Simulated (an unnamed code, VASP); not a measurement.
**Cross-check of Al31P31O (V_Al-O_P) between VASP and the unnamed code**

One calculation is typed for both programs; each brings its own data sets. How far apart do they land? The cell is taken from a series of runs on this material, whose earlier steps may have relaxed, scaled, displaced or heated it; both programs get it as it stands.

Calculated with the unnamed code; plane waves, with VASP 6.6.1 beside it; HSE06.

## Step 1: The structure

The cell holds 63 atoms: 31 Al, 31 P and 1 O. Cell: a = 10.940 Å, b = 10.940 Å, c = 10.940 Å, α = 90.0°, β = 90.0°, γ = 90.0°. It derives from AlP (AlP (F-43m)). Nearest the centre at fractional (0.438, 0.438, 0.438): O63 at 1.76 Å, Al11 at 2.74 Å, Al8 at 2.74 Å, Al18 at 2.75 Å, P52 at 2.80 Å, P55 at 2.80 Å, P45 at 3.30 Å, P39 at 3.89 Å. The cell carries charge −1.

## Step 2: unnamed code: single point, HSE06

The unnamed code runs on its default PAW (the set named soft_2) files.

A single point takes one fixed geometry, so differences don't come from the geometry; what else differs is listed under the comparison.

Contents of input.yaml:

```yaml
crystal:
  lattice:
    - [10.94, 0.0, 0.0]
    - [0.0, 0.0, -10.94]
    - [0.0, 10.94, 0.0]
  atoms:
    - { symbol: Al, position: [0.00080389496, -0.00044564335, -0.000379239] }
    - { symbol: Al, position: [-0.00437307282, 0.25160263028, 0.25160057585] }
    - { symbol: Al, position: [0.24932321601, -0.00098181274, 0.24818112424] }
    - { symbol: Al, position: [0.24932047344, 0.24805554185, -0.00087511014] }
    - { symbol: P, position: [0.12629015562, 0.12714125426, 0.37231785451] }
    - { symbol: P, position: [0.12633366976, 0.3723011149, 0.12714387858] }
    - { symbol: P, position: [0.37375318205, 0.12680348869, 0.12691679708] }
    - { symbol: O, position: [0.34579815347, 0.34371419527, 0.34386781235] }
    - { symbol: Al, position: [0.00067363857, 0.00250948941, 0.49937916349] }
    - { symbol: Al, position: [0.00386146943, 0.25072596229, 0.7458523149] }
    - { symbol: Al, position: [0.25341765323, 0.00305922889, 0.7438789337] }
    - { symbol: Al, position: [0.26461913978, 0.25967605146, 0.47370428391] }
    - { symbol: P, position: [0.12623355076, 0.12358344068, 0.87212387701] }
    - { symbol: P, position: [0.13543310861, 0.37315744074, 0.61394727716] }
    - { symbol: P, position: [0.37686988756, 0.13344597632, 0.61749069618] }
    - { symbol: P, position: [0.37885732919, 0.3705470659, 0.87682517291] }
    - { symbol: Al, position: [0.00063703212, 0.49936879917, 0.00256564642] }
    - { symbol: Al, position: [0.00387453799, 0.74574760164, 0.25082340364] }
    - { symbol: Al, position: [0.2646304999, 0.47368182225, 0.2597165866] }
    - { symbol: Al, position: [0.25338266952, 0.74387440487, 0.00312006404] }
    - { symbol: P, position: [0.13543163702, 0.61378058904, 0.37327541898] }
    - { symbol: P, position: [0.12620567604, 0.87207263653, 0.12366688081] }
    - { symbol: P, position: [0.37686735761, 0.61741217465, 0.13346799586] }
    - { symbol: P, position: [0.37887254552, 0.87672476184, 0.37062777699] }
    - { symbol: Al, position: [-0.00011207424, 0.49999961869, 0.50013775839] }
    - { symbol: Al, position: [0.00088587243, 0.74736372965, 0.74737406347] }
    - { symbol: Al, position: [0.25245287879, 0.49023530389, 0.75247450444] }
    - { symbol: Al, position: [0.25248703329, 0.75233364969, 0.49028734563] }
    - { symbol: P, position: [0.12731273784, 0.62253927582, 0.87382843759] }
    - { symbol: P, position: [0.12735481392, 0.87374737535, 0.62252903529] }
    - { symbol: P, position: [0.36564675758, 0.64480090545, 0.64492487075] }
    - { symbol: P, position: [0.37568447087, 0.87689141028, 0.87693951788] }
    - { symbol: Al, position: [0.50230908801, 0.0025724142, 0.00261290991] }
    - { symbol: Al, position: [0.47748626314, 0.2620111194, 0.26216956033] }
    - { symbol: Al, position: [0.7469318577, 0.00386303739, 0.25206430396] }
    - { symbol: Al, position: [0.74691325464, 0.25206188116, 0.0039222749] }
    - { symbol: P, position: [0.61799880615, 0.13475844926, 0.37623143749] }
    - { symbol: P, position: [0.61796007304, 0.376124787, 0.13492639666] }
    - { symbol: P, position: [0.87431631851, 0.12516637085, 0.12518237084] }
    - { symbol: P, position: [0.87076035975, 0.37715482983, 0.37727360709] }
    - { symbol: Al, position: [0.50122634813, 0.00208794197, 0.50022410173] }
    - { symbol: Al, position: [0.51053615453, 0.25268492352, 0.74655039027] }
    - { symbol: Al, position: [0.75384966356, 0.0031971182, 0.75082731629] }
    - { symbol: Al, position: [0.73869821703, 0.26196250867, 0.509630405] }
    - { symbol: P, position: [0.62590695383, 0.12445415844, 0.87717361708] }
    - { symbol: P, position: [0.6087076576, 0.38743457935, 0.62129175281] }
    - { symbol: P, position: [0.87503691375, 0.12895623138, 0.62273374182] }
    - { symbol: P, position: [0.87736033452, 0.37466538866, 0.87569639495] }
    - { symbol: Al, position: [0.50122379529, 0.50008390155, 0.00214457264] }
    - { symbol: Al, position: [0.5105239842, 0.74653482365, 0.25265373931] }
    - { symbol: Al, position: [0.7386396965, 0.50947612183, 0.26211693295] }
    - { symbol: Al, position: [0.75387483861, 0.75069440241, 0.00325811257] }
    - { symbol: P, position: [0.60871307778, 0.62139286038, 0.38745904746] }
    - { symbol: P, position: [0.62594362089, 0.87710858083, 0.12443269135] }
    - { symbol: P, position: [0.87503398995, 0.6226384375, 0.12913663377] }
    - { symbol: P, position: [0.87733678588, 0.87566755901, 0.37469652591] }
    - { symbol: Al, position: [0.51435799236, 0.7579573577, 0.75808275456] }
    - { symbol: Al, position: [0.74542304288, 0.49165498947, 0.74456323216] }
    - { symbol: Al, position: [0.74544183152, 0.74460964405, 0.49171993277] }
    - { symbol: P, position: [0.63093700776, 0.62340532307, 0.87856525016] }
    - { symbol: P, position: [0.6309121837, 0.87849470686, 0.62355346478] }
    - { symbol: P, position: [0.87392486826, 0.62400548944, 0.62402707801] }
    - { symbol: P, position: [0.8779554384, 0.8740285814, 0.8741278913] }
  host:
    repeats: [2, 2, 2]
    atoms:
      - { symbol: Al, position: [0.0, 0.0, 0.0] }
      - { symbol: Al, position: [0.0, 0.5, 0.5] }
      # ... 6 more atoms of the perfect host
total_charge: -1
basis:
  ecutwfc: 420
  xc_grid: 2
hamiltonian:
  xc: hse06
kpoints:
  mp_grid: { grid: [1, 1, 1] }
magnetization:
  spin_polarized: true
  initial_magnetization: 1
  spin_locking: { lock_magnetization: hard }
scf:
  occupations: { method: fermi_dirac, width: 0.01 }
  max_iter: 100
  n_extra_bands: 16
  lower_state_search: "off"
output:
  forces: true
checkpoint:
  read: "../exc.ground.qm1_M1.run"
  write: "../exc0_qm1_M1.ground.lm0.6.run"
  compress: false
  write_wavefunctions: false
  write_every: 100000
```

Run with:

```
dft run input.yaml --threads 4 --pin off --max-ram 11304MiB --backend cpu --events-out ev --progress --plain --runs-dir out
```

Numbers of over 12 decimals in the logs are rounded to 6 here.

The program printed:

```text
Warning: the band count 144 (scf.n_extra_bands) hosts the net moment |M| = 1.0000 μB (N_el = 255) but caps the reachable moment at 2·n_bands − N_el = 33.0000 μB, below the 191 bands that the automatic rule leaves for it — a moment growing past the seed, or the majority channel's smearing tail, pins there with fewer empty majority states than that count leaves; raise or omit scf.n_extra_bands unless the cap is intended
Warning: checkpoint.read: the run can stay near the saved state's solution: 63 site(s) moved relative to the saved geometry (max |Δs| = 9.783e-3 fractional); the SCF starts from the saved state under `checkpoint.density_extrapolation: transplant`, in force with no word given; its orbitals are not used off its sites. A run without `checkpoint.read` takes nothing of the state. A lower free energy from it at the same positions (and U, V and field ramp, if any), with starting moments typed, shows a solution that this start missed, and an equal or higher one rules none out (checkpoint.read, Limitations, in the input reference)
scf.n_extra_bands = 16 over 128 filled bands (N_el = 255.0): the run solves 144 bands
exact exchange: scf.exx.singularity resolves to wigner_seitz, which cuts the screened interaction at the faces of the exchange supercell's Wigner-Seitz cell, so that each pair interacts once, at the shortest of its separations (the periodic images that this leaves out come, for a point-like exchange hole, to about 0.003 eV on a filled level). The cut falls within the interaction's reach, and what an exchange supercel [...]
Engine: dft, aarch64-unknown-linux-gnu
Pseudopotentials: kind: paw
Pseudopotential: Al, paw, valence charge 3, recommended cutoff 420 eV (normal), Al.paw
Pseudopotential: P, paw, valence charge 5, recommended cutoff 420 eV (normal), P.paw
Pseudopotential: O, paw, valence charge 6, recommended cutoff 420 eV (normal), O.paw
Functional definition: HSE06
  parameter a = 0.25
  parameter omega = 0.11/bohr
  exchange = pbe_x - a*pbe_x_sr(omega) + a*exact_x_sr(omega)
  correlation = pbe_c
Crystal: 63 atoms, lattice volume = 1309.339 Å³
Basis set: ecut = 420 eV, 25677 PW (Γ), exchange–correlation on 150×150×150 points (8 copies of the dense FFT grid, shifted against one another)
Bands: 144, of which v1, the nominal top of the filled ones, is band 128 counted from 1 (127 counted from 0)
Symmetry: 1 space group operations
Space group: P1 (ITA 1), of the structure as read, at distance tolerance 1.1e-4 Å
Magnetic group: BNS 1.1 (UNI 1), of the structure as read, at distance tolerance 1.1e-4 Å
k-points: 1
Non-local potential: Al, projectors of the file, l = 0: 2, l = 1: 2, l = 2: 1
Non-local potential: P, projectors of the file, l = 0: 2, l = 1: 2, l = 2: 2
Non-local potential: O, projectors of the file, l = 0: 2, l = 1: 2, l = 2: 1
PAW form: soft (Blöchl's): semilocal exchange-correlation on the pseudo side does not see the compensation charge
PAW frozen core: Al, regenerated for the run's functional, and the local potential with it (the file was generated under x = pbe(κ = 0.804, μ = 0.219515), c = pbe(β = 0.066725))
PAW frozen core: P, regenerated for the run's functional, and the local potential with it (the file was generated under x = pbe(κ = 0.804, μ = 0.219515), c = pbe(β = 0.066725))
PAW frozen core: O, regenerated for the run's functional, and the local potential with it (the file was generated under x = pbe(κ = 0.804, μ = 0.219515), c = pbe(β = 0.066725))
PAW one-centre angular grid: Al, 110 points (default); XC on 64 Gauss nodes
PAW one-centre angular grid: P, 110 points (default); XC on 64 Gauss nodes
PAW one-centre angular grid: O, 110 points (default); XC on 96 Gauss nodes
Initial density: read from a saved state, or passed on in memory by an earlier SCF of this step, an earlier step, the calling program or the single point that the run made first, carried with its atoms to this geometry
Starting moments: Σ|m| = 1 μB on 63 of 63 sites; this step starts from the density that it was given
[...]
Free energy (F): -40715.349142 eV
Frozen-core exchange: fock
Harris-Foulkes:  -40715.349142 eV  (|F-HF|=1.46e-10)
Internal energy: -40715.349142 eV  (E = F + TS)
E sigma→0 (E₀):  -40715.349142 eV
Fermi energy:    5.438472 (↑ 5.606208, ↓ 5.438462) eV
--- Per-component energies (eV) ---
  E_band       = -163.189458
  E_kinetic    = 3089.794466
  E_local      = -3199.272934  (includes V_loc(G=0)·N_el)
  E_nonlocal   = 1400.867921
  E_hartree    = 1031.754334
  E_xc         = -2634.220506
  E_vxc        = -2358.176748  (∫ρ·V_xc dr)
  E_exx        = -387.465885  (= α·E_x^exact, valence–valence)
  E_paw        = -32528.409427  (= ΣΔE_a)
  E_vpaw       = -384.982009  (= ΣTr[D̂ρ^β])
  E_aug_tail   = 0.002476  (compensation charges beyond the density's cutoff)
  E_ewald      = -7484.637425
  E_core_change = -3.762164  (= ΣΔE_core)
  E_smearing   = -0.000000  (= −TS)
  E_closure    = 0.000002  (closes the sum)
  E_deformation_potential = -11.742670  (in the stress; not in F)
  Σ components = -40715.349142   (vs F -40715.349142, Δ=0.00e0)
--- Forces (eV/Å), atoms counted from 1 ---
  atom   1  Al     0.03046056    -0.01170071     0.01030256
  atom   2  Al     0.03437875    -0.00501683     0.00565123
  atom   3  Al     0.01948827    -0.01239938     0.01068959
  atom   4  Al     0.02187160    -0.01311848     0.01112221
  atom   5  P     -0.01667010    -0.02892009     0.01719851
  atom   6  P     -0.01981557    -0.01446456     0.03002508
  atom   7  P      0.03778085     0.03083429    -0.03098220
  atom   8  O      0.02355106    -0.01464942     0.00353117
  atom   9  Al     0.07490136     0.14611960     0.03939149
  atom  10  Al     0.05225363    -0.04439316     0.00148195
  atom  11  Al    -0.02952683     0.02358646     0.08502459
  atom  12  Al    -0.02970610     0.03800189    -0.05574584
  atom  13  P     -0.01987437     0.00551024    -0.01387207
  atom  14  P     -0.05802032     0.00877830     0.04442144
  atom  15  P      0.06045263    -0.02308754    -0.03937390
  atom  16  P      0.05093901     0.04090106     0.05512362
  atom  17  Al     0.07657648    -0.03796471    -0.14629914
  atom  18  Al     0.05282663     0.00086623     0.04215909
  atom  19  Al    -0.02735210     0.05984329    -0.02980030
  atom  20  Al    -0.02718412    -0.08435420    -0.02128266
  atom  21  P     -0.05762132    -0.04624282    -0.01341615
  atom  22  P     -0.01881321     0.01741266    -0.00384431
  atom  23  P      0.06085983     0.03852882     0.01951373
  atom  24  P      0.05128944    -0.05290816    -0.04306034
[...]
atom  56  P     -0.08969656    -0.06828572     0.04816256
  atom  57  Al    -0.53103955    -0.24397785     0.24268021
  atom  58  Al     0.09053092     0.09747915    -0.22580600
  atom  59  Al     0.08799727     0.22593768    -0.09435093
  atom  60  P      0.04789576     0.01256899     0.01406638
  atom  61  P      0.04821573    -0.01415760    -0.01207089
  atom  62  P     -0.06948123    -0.02932151     0.02968392
  atom  63  P     -0.04151088     0.01211892    -0.01455696
  max |Σ_I F_I| component: 1.81e-5 eV/Å
--- Band table (eV) ---
  k-point 0 ↑: bands = [... 124 lower, 4.1801, 4.3244, 4.4801, 4.7096, 6.5028]
  k-point 0 ↓: bands = [... 124 lower, 4.2301, 4.3383, 4.7720, 6.1049, 6.5113]
  guard bands above this table: 15 of the run's 144 bands. The solve was not asked for them (output.publish_guard_bands: true or output.eigenvalues: true publishes all)
```

Wall time 2.9 min (4 threads of Arm Neoverse V1, shared host); peak memory 2.4 GiB.

(Continued in part 2 of 2.)

[Lines on the potential files, build, host, timing and source positions are cut from VASP's logs without a mark.]

[Logs are printed without paths, hosts, clocks, repeated set-up lines and the standing remarks that a program may print on its own settings, such as how far it seeks lower states.]

[Hosts, paths, dates, database ids (printed as entryN), source tags and the programs' standing remarks are cut or masked in the printed files.]

[VASP runs that did not converge can be left out without a line of their own.]
